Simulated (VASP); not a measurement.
Consider the following.

```
Bi2Te3
1.0
   10.31024    -2.20723    -0.00150
   10.31024     2.20723    -0.00150
    9.83826     0.00000     3.79230
Bi Te
2 3
Direct
  0.39977   0.39977   0.39977
  0.60023   0.60023   0.60023
  0.00000   0.00000   0.00000
  0.21025   0.21025   0.21025
  0.78975   0.78975   0.78975
```

Level of theory: optB86b-vdW, VASP's PBE PAW potentials (set 64) (plane waves; VASP). Settings: 520 eV cut-off, 7×7×7 Γ-centred mesh, tetrahedra with Blöchl corrections, potentials Bi_d Te.

The cores are frozen, which limits the accuracy of field gradients. Spin–orbit coupling, which is strong in Bi2Te3 and mixes its Bi and Te p states, is left out.

Q: Give the principal components of the electric field gradient (V/Å²) and the asymmetry η at each nucleus.

A: 
```json
[
 {"atom": "Bi1", "Vxx": "-14.0", "Vyy": "-14.0", "Vzz": "28.0", "η": "0.00"},
 {"atom": "Bi2", "Vxx": "-14.0", "Vyy": "-14.0", "Vzz": "28.0", "η": "0.00"},
 {"atom": "Te3", "Vxx": "-45.0", "Vyy": "-45.0", "Vzz": "90.0", "η": "0.00"},
 {"atom": "Te4", "Vxx": "-0.4", "Vyy": "-0.4", "Vzz": "0.8", "η": "0.00"},
 {"atom": "Te5", "Vxx": "-0.4", "Vyy": "-0.4", "Vzz": "0.8", "η": "0.00"}
]
```

The compound is Bi2Te3 in the tetradymite structure. It was relaxed first.
